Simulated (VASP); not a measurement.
An input for the unnamed code (written as the equivalent of a VASP run, and not itself run):

Unnamed-code input:
```yaml
crystal:
  lattice:
    - [-2.2811550, 2.2811550, 7.9037650]
    - [2.2811550, -2.2811550, 7.9037650]
    - [2.2811550, 2.2811550, -7.9037650]
  atoms:
    - { symbol: Ca, position: [0.0000000, 0.5000000, 0.5000000] }
    - { symbol: Ca, position: [0.5000000, 0.0000000, 0.5000000] }
    - { symbol: Ca, position: [0.3207900, 0.3207900, 0.0000000] }
    - { symbol: Ca, position: [0.6792100, 0.6792100, 0.0000000] }
    - { symbol: As, position: [0.1342600, 0.1342600, 0.0000000] }
    - { symbol: As, position: [0.8657400, 0.8657400, 0.0000000] }
kpoints:
  mp_grid: { grid: [5, 5, 5] }
hamiltonian:
  xc: lda
  pseudopotentials: { kind: paw }
magnetization: { noncollinear: true, spin_orbit: true }
scf:
  occupations: { method: gaussian, width: 0.136 }
  max_iter: 100
output: { forces: true, stress: true, eigenvalues: true }
```

Problem. Translate this input to VASP (INCAR, KPOINTS, POSCAR, choice of POTCAR).

Solution. Several could match; the one computed here: 
**INCAR**
```
SYSTEM = Ca2As
PREC = Accurate
ENCUT = 300
EDIFF = 1E-6
NELM = 100
ALGO = Normal
LREAL = .FALSE.
LASPH = .TRUE.
ISMEAR = 0
SIGMA = 0.136
LMAXMIX = 4
LWAVE = .FALSE.
LCHARG = .FALSE.
ISIF = 2
LSORBIT = .TRUE.
LNONCOLLINEAR = .TRUE.
MAGMOM = 0.0 0.0 0.0 0.0 0.0 0.0 0.0 0.0 0.0 0.0 0.0 0.0 0.0 0.0 0.0 0.0 0.0 0.0
GGA_COMPAT = .FALSE.
LORBIT = 11
```

POSCAR:
```
Ca2As
1
   -2.2811550000     2.2811550000     7.9037650000
    2.2811550000    -2.2811550000     7.9037650000
    2.2811550000     2.2811550000    -7.9037650000
Ca As
4 2
Direct
  0.0000000000   0.5000000000   0.5000000000
  0.5000000000   0.0000000000   0.5000000000
  0.3207900000   0.3207900000   0.0000000000
  0.6792100000   0.6792100000   0.0000000000
  0.1342600000   0.1342600000   0.0000000000
  0.8657400000   0.8657400000   0.0000000000
```

KPOINTS:
```
Automatic mesh
0
Gamma
5 5 5
0 0 0
```

POTCAR, in this order: Ca_sv As (LDA.64 set). Program: vasp_ncl.

What does not carry over: each code has its own PAW files, so the cut-off isn't converted (ENCUT is set for VASP's; basis.ecutwfc is left out, and the unnamed code then takes the one that its files recommend); the unnamed code stops its SCF on the density residual and VASP on the energy change (EDIFF); the unnamed code's lda is the Perdew-Wang form, while the LDA potentials of VASP carry Perdew-Zunger's.

The structure comes from a computed database's Ca2As entry (I4/mmm); how it stands against other phases isn't given here. The cell was not relaxed at this level. The k-mesh is coarse (spacing up to 0.39 per Å, 2π included), so the numbers may not be converged in it. The run is one of a series of settings (GGA_COMPAT = .FALSE., LNONCOLLINEAR = .TRUE., LSORBIT = .TRUE., MAGMOM = 0.0 0.0 0.0 0.0 0.0 0.0 0.0 0.0 0.0 0.0 0.0 0.0 0.0 0.0 0.0 0.0 0.0 0.0, program vasp_ncl against the base run), some of them coarse on purpose.
